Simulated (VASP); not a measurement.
VASP input:

POSCAR:
```
WSe2
1
    3.3211395807     0.0000000000     0.0000000000
   -1.6605697904     2.8761915279     0.0000000000
    0.0000000000     0.0000000000    14.6768454818
W Se
2 4
Direct
  0.6666670000   0.3333330000   0.7500000000
  0.3333330000   0.6666670000   0.2500000000
  0.3333330000   0.6666670000   0.8645266871
  0.6666670000   0.3333330000   0.1354733129
  0.6666670000   0.3333330000   0.3645266871
  0.3333330000   0.6666670000   0.6354733129
```

KPOINTS:
```
Automatic mesh
0
Gamma
6 6 1
0 0 0
```

**INCAR**
```
! general
SYSTEM     = WSe2
PREC       = Accurate
ENCUT      = 400
LREAL      = .FALSE.
LASPH      = .TRUE.

! electronic loop
EDIFF      = 1E-6
NELM       = 100
ALGO       = Normal
LMAXMIX    = 6

! smearing
ISMEAR     = 0
SIGMA      = 0.05

! functional
GGA        = PE
GGA_COMPAT = .FALSE.

! spin
MAGMOM     = 0 0 0 0 0 0 0 0 0 0 0 0 0 0 0 0 0 0
LSORBIT    = .TRUE.

! output
LWAVE      = .TRUE.
LCHARG     = .FALSE.
```

POTCAR, in this order: W_sv Se (PBE.64 set). Program: vasp_ncl.

Task: Translate this PBE+SOC calculation to the unnamed code.

Result: One equivalent input (not run):
Unnamed-code input:
```yaml
crystal:
  lattice:
    - [3.3211396, 0.0000000, 0.0000000]
    - [-1.6605698, 2.8761915, 0.0000000]
    - [0.0000000, 0.0000000, 14.6768455]
  atoms:
    - { symbol: W, position: [0.6666670, 0.3333330, 0.7500000] }
    - { symbol: W, position: [0.3333330, 0.6666670, 0.2500000] }
    - { symbol: Se, position: [0.3333330, 0.6666670, 0.8645267] }
    - { symbol: Se, position: [0.6666670, 0.3333330, 0.1354733] }
    - { symbol: Se, position: [0.6666670, 0.3333330, 0.3645267] }
    - { symbol: Se, position: [0.3333330, 0.6666670, 0.6354733] }
kpoints:
  mp_grid: { grid: [6, 6, 1] }
hamiltonian:
  xc: pbe
  pseudopotentials: { kind: paw }
magnetization: { noncollinear: true, spin_orbit: true }
scf:
  occupations: { method: gaussian, width: 0.05 }
  max_iter: 100
output: { forces: true, stress: true, eigenvalues: true }
```
What does not carry over: each code has its own PAW files, so the cut-off isn't converted (ENCUT is set for VASP's; basis.ecutwfc is left out, and the unnamed code then takes the one that its files recommend); the unnamed code stops its SCF on the density residual and VASP on the energy change (EDIFF).

The structure comes from a computed database's WSe2 entry (P6_3/mmc); how it stands against other phases isn't given here. It was relaxed first, which changed the volume by +7 %. The k-mesh is coarse (spacing up to 0.43 per Å, 2π included), so the numbers may not be converged in it.
